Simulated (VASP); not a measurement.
**CaO in VASP: how settings move the PBE single point**

Aim: see what changed inputs do to the PBE single point of CaO (rocksalt), under -1.6 % shear in the xy plane.

Program: VASP 6.6.1. PAW datasets, plane waves. Spin-unpolarised (in the reference); all numbers are computed.

## (1) The cell

The cell comes from an earlier relaxation with r2SCAN in another program, then strained, with the atoms relaxed again. Some of the altered inputs switch spin polarisation on.

The symmetry is Immm (No. 71, orthorhombic); a = 3.363 Å, b = 3.418 Å, c = 4.795 Å in the conventional setting, 13.78 Å³ an atom. Around Ca lie 6 O at 2.40 Å; around O lie 6 Ca at 2.40 Å.

Structure file:

```cif
data_structure
_symmetry_space_group_name_H-M 'P 1'
_symmetry_Int_Tables_number 1
_cell_length_a 3.3907
_cell_length_b 3.3907
_cell_length_c 3.3634
_cell_angle_alpha 60.266
_cell_angle_beta 60.266
_cell_angle_gamma 60.532
_cell_volume 27.56
loop_
_atom_site_label
_atom_site_type_symbol
_atom_site_fract_x
_atom_site_fract_y
_atom_site_fract_z
_atom_site_occupancy
Ca1 Ca 0.00000 0.00000 0.00000 1
O1 O 0.50000 0.50000 0.50000 1
```

## (2) Baseline

INCAR

```
ENCUT = 520.000000
SIGMA = 0.020000
EDIFF = 1.00e-07
GGA = PE
PREC = Accurate
IBRION = -1
ISIF = 2
ISMEAR = -1
NBANDS = 15
NELM = 120
NSW = 0
LASPH = .TRUE.
LCHARG = .TRUE.
LELF = .TRUE.
LWAVE = .FALSE.
LREAL = .FALSE.
```

KPOINTS

```
KPOINTS created by Atomic Simulation Environment
0
Gamma
10 10 10
0 0 0
```

POSCAR

```
Ca O
 1.0000000000000000
    -0.0193002784750000    2.3975501188249999    2.3975501188247987
     2.3975501188249999   -0.0193002784750000    2.3975501188247987
     2.3782498404000001    2.3782498404000001    0.0000000000495975
 Ca  O
   1   1
Cartesian
  0.0000000000000000  0.0000000000000000  0.0000000000000000
  2.3782498403750001  2.3782498403750001  2.3975501188495976
```

A file KPOINTS_OPT adds named points for the levels; it doesn't enter the self-consistent loop.

Potentials: the recommended PBE PAW datasets, 16 valence electrons.

Run with:

```sh
> mpirun -np 1 vasp_std
```

The closing lines of the self-consistent loop in OSZICAR:

```text
DAV:  12    -0.127960011391E+02   -0.39920E-07   -0.72591E-06  6082   0.242E-02    0.302E-03
DAV:  13    -0.127960012546E+02   -0.11541E-06   -0.25131E-07  6527   0.489E-03    0.371E-04
DAV:  14    -0.127960012752E+02   -0.20632E-07   -0.24832E-08  3188   0.158E-03
   1 F= -.12796001E+02 E0= -.12796001E+02  d E =-.906870E-14
```

It took 83 s on 1 MPI rank of Intel Xeon Platinum 8488C, shared host; peak memory 0.25 GiB.

It gives: energy (σ→0) -12.7960 eV, pressure 3.08 GPa, gap on the mesh 3.60 eV.

## (3) Try 1

INCAR

```
ENCUT = 520.000000
SIGMA = 0.020000
EDIFF = 1.00e-07
IBRION = -1
ISIF = 2
ISMEAR = -1
NBANDS = 15
NELM = 120
NSW = 0
LASPH = .TRUE.
LCHARG = .FALSE.
LWAVE = .FALSE.
LREAL = .FALSE.
PREC = Normal
GGA = AM
```

KPOINTS is that of step 2.

POSCAR is that of step 2.

Run with:

```sh
> mpirun -np 1 vasp_std
```

Standard output, without the iteration lines:

```text
POSCAR found type information on POSCAR CaO
 POSCAR found :  2 types and       2 ions
 -----------------------------------------------------------------------------
|                                                                             |
|                                                                             |
|     You enforced a specific xc type in the INCAR file but a different       |
|     I HOPE YOU KNOW WHAT YOU ARE DOING!                                     |
|                                                                             |
 -----------------------------------------------------------------------------

 LDA part: xc-table for (Slater+PW92), standard interpolation
 POSCAR, INCAR and KPOINTS ok, starting setup
 FFT: planning ... GRIDC
 FFT: planning ... GRID_SOFT
 FFT: planning ... GRID
 WAVECAR not read
 entering main loop
```

OSZICAR:

```text
N       E                     dE             d eps       ncg     rms          rms(c)
DAV:   1     0.123454226398E+03    0.12345E+03   -0.83624E+03  5130   0.109E+03
DAV:   2    -0.920317099347E+01   -0.13266E+03   -0.12381E+03  6286   0.289E+02
DAV:   3    -0.143237735178E+02   -0.51206E+01   -0.50836E+01  6173   0.588E+01
DAV:   4    -0.144603642200E+02   -0.13659E+00   -0.13650E+00  7336   0.862E+00
DAV:   5    -0.144617282444E+02   -0.13640E-02   -0.13640E-02  5988   0.765E-01    0.806E+00
DAV:   6    -0.130643546291E+02    0.13974E+01   -0.42604E+00  5972   0.207E+01    0.354E+00
DAV:   7    -0.129923207225E+02    0.72034E-01   -0.36206E-01  5837   0.629E+00    0.179E+00
DAV:   8    -0.129902256987E+02    0.20950E-02   -0.77296E-02  6684   0.299E+00    0.402E-01
DAV:   9    -0.129888558480E+02    0.13699E-02   -0.54470E-03  5305   0.606E-01    0.111E-01
DAV:  10    -0.129896645479E+02   -0.80870E-03   -0.10740E-03  6397   0.322E-01    0.530E-02
DAV:  11    -0.129896316859E+02    0.32862E-04   -0.53985E-05  6861   0.101E-01    0.718E-03
DAV:  12    -0.129896332714E+02   -0.15855E-05   -0.13173E-05  5809   0.375E-02    0.492E-03
DAV:  13    -0.129896334399E+02   -0.16855E-06   -0.83404E-07  6208   0.110E-02    0.914E-04
DAV:  14    -0.129896335441E+02   -0.10416E-06   -0.12599E-07  6551   0.322E-03    0.234E-04
DAV:  15    -0.129896335240E+02    0.20079E-07   -0.10872E-08  2908   0.813E-04
   1 F= -.12989634E+02 E0= -.12989634E+02  d E =-.251236E-10
```

OUTCAR, selected sections:

```text
k-points           NKPTS =    171   k-points in BZ     NKDIM =    171   number of bands    NBANDS=     15

   NELECT =      16.0000    total number of electrons

   dimension x,y,z NGX =    20 NGY =   20 NGZ =   20
   dimension x,y,z NGXF=    40 NGYF=   40 NGZF=   40

  energy-cutoff  :      520.00
  volume of cell :       27.56
      direct lattice vectors                 reciprocal lattice vectors
    -0.019300278  2.397550119  2.397550119    -0.206880823  0.206880823  0.208546214
     2.397550119 -0.019300278  2.397550119     0.206880823 -0.206880823  0.208546214
     2.378249840  2.378249840  0.000000000     0.210238635  0.210238635 -0.208546214

 k-points in reciprocal lattice and weights: KPOINTS created by Atomic Simulation Env
   0.00000000  0.00000000  0.00000000       0.001
   0.10000000  0.00000000 -0.00000000       0.004
   0.20000000  0.00000000 -0.00000000       0.004
   0.30000000  0.00000000 -0.00000000       0.004
   0.40000000  0.00000000 -0.00000000       0.004
   0.50000000  0.00000000 -0.00000000       0.002
   0.10000000  0.10000000 -0.00000000       0.002
   0.20000000  0.10000000 -0.00000000       0.004
[... 163 more k-points ...]

 E-fermi :   2.7002

 k-point     1 :       0.0000    0.0000    0.0000
  band No.  band energies     occupation
      1     -35.0287      2.00000
      2     -15.9154      2.00000
      3     -15.9143      2.00000
      4     -15.9129      2.00000
      5     -13.0781      2.00000
      6       2.2946      2.00000
      7       2.3206      2.00000
      8       2.3490      2.00000
      9       7.0566      0.00000
     10       8.4543      0.00000
     11       8.5367      0.00000
     12       8.6189      0.00000
     13      10.0538      0.00000
     14      10.0543      0.00000
     15      17.3010      0.00000

 k-point     2 :       0.1000    0.0000   -0.0000
  band No.  band energies     occupation
      1     -35.0186      2.00000
      2     -16.0643      2.00000
      3     -15.9194      2.00000
      4     -15.9184      2.00000
      5     -12.9214      2.00000
      6       1.9384      2.00000
      7       2.1700      2.00000
      8       2.2097      2.00000
      9       7.5140      0.00000
     10       8.4518      0.00000
     11       8.6841      0.00000
     12       8.7893      0.00000
     13      10.2982      0.00000
     14      10.2991      0.00000
     15      17.7004      0.00000

 k-point     3 :       0.2000    0.0000   -0.0000
  band No.  band energies     occupation
      1     -34.9920      2.00000
      2     -16.3998      2.00000
      3     -15.9328      2.00000
      4     -15.9318      2.00000
      5     -12.5649      2.00000
      6       1.1595      2.00000
      7       1.8290      2.00000
      8       1.8761      2.00000
      9       8.4273      0.00000
     10       8.6196      0.00000
     11       9.1548      0.00000
     12       9.2595      0.00000
     13      10.9320      0.00000
     14      10.9347      0.00000
     15      18.2954      0.00000

[... the tables of k-points 4 to 171 left out ...]

  Total       -0.0733639     -0.0733639     -0.0778008      0.2120102      0.0000000      0.0000000
  in kB       -4.2646950     -4.2646950     -4.5226133     12.3243020      0.0000000      0.0000000
  external PRESSURE =      -4.3506678 kB  Pullay stress =       0.0000000 kB

 POSITION                                       TOTAL-FORCE (eV/Angst)
 -----------------------------------------------------------------------------------
      0.00000      0.00000      0.00000         0.000000     -0.000000     -0.000000
      2.37825      2.37825      2.39755         0.000000      0.000000      0.000000
 -----------------------------------------------------------------------------------
    total drift:                                0.000000      0.000000      0.000000

  FREE ENERGIE OF THE ION-ELECTRON SYSTEM (eV)
  ---------------------------------------------------
  free  energy   TOTEN  =       -12.9896335240 eV

  energy  without entropy=      -12.9896335240  energy(sigma->0) =      -12.98963352
```

Wall time 33 s (1 MPI rank of Intel Xeon Platinum 8488C, shared host); peak memory 0.18 GiB.

Changed: PREC = Normal, GGA = AM. VASP runs to the end. Its total energy is on another scale than the reference's; the pressure goes from 3.1 to -0.4 GPa, the gap on the mesh goes from 3.60 to 3.54 eV. The functional is now AM05, on datasets made with PBE.

## (4) Try 2

INCAR

```
ENCUT = 520.000000
SIGMA = 0.020000
EDIFF = 1.00e-07
GGA = PE
PREC = Accurate
IBRION = -1
ISIF = 2
ISMEAR = -1
NSW = 0
LASPH = .TRUE.
LCHARG = .FALSE.
LWAVE = .FALSE.
LREAL = .FALSE.
LMAXMIX = 6
NBANDS = 9
NELM = 66
```

KPOINTS is that of step 2.

POSCAR is that of step 2.

Run with:

```sh
> mpirun -np 1 vasp_std
```

Standard output, without the iteration lines:

```text
POSCAR found type information on POSCAR CaO
 POSCAR found :  2 types and       2 ions
 LDA part: xc-table for (Slater+PW92), standard interpolation
 POSCAR, INCAR and KPOINTS ok, starting setup
 FFT: planning ... GRIDC
 FFT: planning ... GRID_SOFT
 FFT: planning ... GRID
 WAVECAR not read
 entering main loop
```

OSZICAR:

```text
N       E                     dE             d eps       ncg     rms          rms(c)
DAV:   1     0.138241857499E+03    0.13824E+03   -0.90794E+03  3078   0.183E+03
DAV:   2    -0.702428495985E+01   -0.14527E+03   -0.14160E+03  3991   0.401E+02
DAV:   3    -0.143002145634E+02   -0.72759E+01   -0.71391E+01  3581   0.923E+01
DAV:   4    -0.145020746443E+02   -0.20186E+00   -0.20164E+00  4195   0.140E+01
DAV:   5    -0.145085271863E+02   -0.64525E-02   -0.64492E-02  3799   0.229E+00    0.857E+00
DAV:   6    -0.128235434733E+02    0.16850E+01   -0.13124E+01  3239   0.368E+01    0.376E+00
DAV:   7    -0.127942557343E+02    0.29288E-01   -0.10362E+00  3917   0.113E+01    0.168E+00
DAV:   8    -0.127941354087E+02    0.12033E-03   -0.66951E-02  3906   0.367E+00    0.275E-01
DAV:   9    -0.127956494992E+02   -0.15141E-02   -0.17448E-02  4215   0.120E+00    0.151E-01
DAV:  10    -0.127959650151E+02   -0.31552E-03   -0.14435E-03  3458   0.419E-01    0.225E-02
DAV:  11    -0.127960035668E+02   -0.38552E-04   -0.12453E-04  3874   0.119E-01    0.130E-02
DAV:  12    -0.127960015365E+02    0.20303E-05   -0.26283E-05  4572   0.600E-02    0.273E-03
DAV:  13    -0.127960013061E+02    0.23041E-06   -0.81558E-07  3541   0.140E-02    0.137E-03
DAV:  14    -0.127960012527E+02    0.53341E-07   -0.18806E-07  2509   0.496E-03
   1 F= -.12796001E+02 E0= -.12796001E+02  d E =-.170256E-12
```

OUTCAR, selected sections:

```text
k-points           NKPTS =    171   k-points in BZ     NKDIM =    171   number of bands    NBANDS=      9

   NELECT =      16.0000    total number of electrons

   dimension x,y,z NGX =    28 NGY =   28 NGZ =   28
   dimension x,y,z NGXF=    56 NGYF=   56 NGZF=   56

  energy-cutoff  :      520.00
  volume of cell :       27.56
      direct lattice vectors                 reciprocal lattice vectors
    -0.019300278  2.397550119  2.397550119    -0.206880823  0.206880823  0.208546214
     2.397550119 -0.019300278  2.397550119     0.206880823 -0.206880823  0.208546214
     2.378249840  2.378249840  0.000000000     0.210238635  0.210238635 -0.208546214

 k-points in reciprocal lattice and weights: KPOINTS created by Atomic Simulation Env
   0.00000000  0.00000000  0.00000000       0.001
   0.10000000  0.00000000 -0.00000000       0.004
   0.20000000  0.00000000 -0.00000000       0.004
   0.30000000  0.00000000 -0.00000000       0.004
   0.40000000  0.00000000 -0.00000000       0.004
   0.50000000  0.00000000 -0.00000000       0.002
   0.10000000  0.10000000 -0.00000000       0.002
   0.20000000  0.10000000 -0.00000000       0.004
[... 163 more k-points ...]

 E-fermi :   2.8746

 k-point     1 :       0.0000    0.0000    0.0000
  band No.  band energies     occupation
      1     -35.2183      2.00000
      2     -15.9776      2.00000
      3     -15.9769      2.00000
      4     -15.9760      2.00000
      5     -13.1555      2.00000
      6       2.3645      2.00000
      7       2.3904      2.00000
      8       2.4185      2.00000
      9       7.1583      0.00000

 k-point     2 :       0.1000    0.0000   -0.0000
  band No.  band energies     occupation
      1     -35.2086      2.00000
      2     -16.1234      2.00000
      3     -15.9818      2.00000
      4     -15.9814      2.00000
      5     -13.0024      2.00000
      6       2.0123      2.00000
      7       2.2418      2.00000
      8       2.2813      2.00000
      9       7.6153      0.00000

 k-point     3 :       0.2000    0.0000   -0.0000
  band No.  band energies     occupation
      1     -35.1829      2.00000
      2     -16.4526      2.00000
      3     -15.9954      2.00000
      4     -15.9939      2.00000
      5     -12.6535      2.00000
      6       1.2412      2.00000
      7       1.9053      2.00000
      8       1.9520      2.00000
      9       8.5368      0.00000

 k-point     4 :       0.3000    0.0000   -0.0000
  band No.  band energies     occupation
      1     -35.1509      2.00000
      2     -16.7930      2.00000
      3     -16.0128      2.00000
      4     -16.0088      2.00000
      5     -12.2867      2.00000
      6       0.4695      2.00000
      7       1.5373      2.00000
      8       1.5912      2.00000
      9       8.8174      0.00000

 k-point     5 :       0.4000    0.0000   -0.0000
  band No.  band energies     occupation
      1     -35.1248      2.00000
      2     -17.0345      2.00000
      3     -16.0266      2.00000
      4     -16.0207      2.00000
      5     -12.0215      2.00000
      6      -0.0735      2.00000
      7       1.2687      2.00000
      8       1.3276      2.00000
      9       9.2199      0.00000

[... the tables of k-points 6 to 171 left out ...]

  Total        0.5317912      0.5317912      0.5273581      0.2095149      0.0000000      0.0000000
  in kB       30.9133988     30.9133988     30.6556998     12.1792514      0.0000000      0.0000000
  external PRESSURE =      30.8274991 kB  Pullay stress =       0.0000000 kB

 POSITION                                       TOTAL-FORCE (eV/Angst)
 -----------------------------------------------------------------------------------
      0.00000      0.00000      0.00000        -0.000000      0.000000     -0.000000
      2.37825      2.37825      2.39755         0.000000     -0.000000      0.000000
 -----------------------------------------------------------------------------------
    total drift:                                0.000000      0.000000      0.000000

  FREE ENERGIE OF THE ION-ELECTRON SYSTEM (eV)
  ---------------------------------------------------
  free  energy   TOTEN  =       -12.7960012527 eV

  energy  without entropy=      -12.7960012527  energy(sigma->0) =      -12.79600125
```

It took 48 s on 1 MPI rank of Intel Xeon Platinum 8488C, shared host; peak memory 0.2 GiB.

Changed: LMAXMIX = 6, NBANDS = 9, NELM = 66. The run ends normally. Against the reference the energy moves by less than 0.1 meV/atom.

(Part 1 of 2 ends here.)
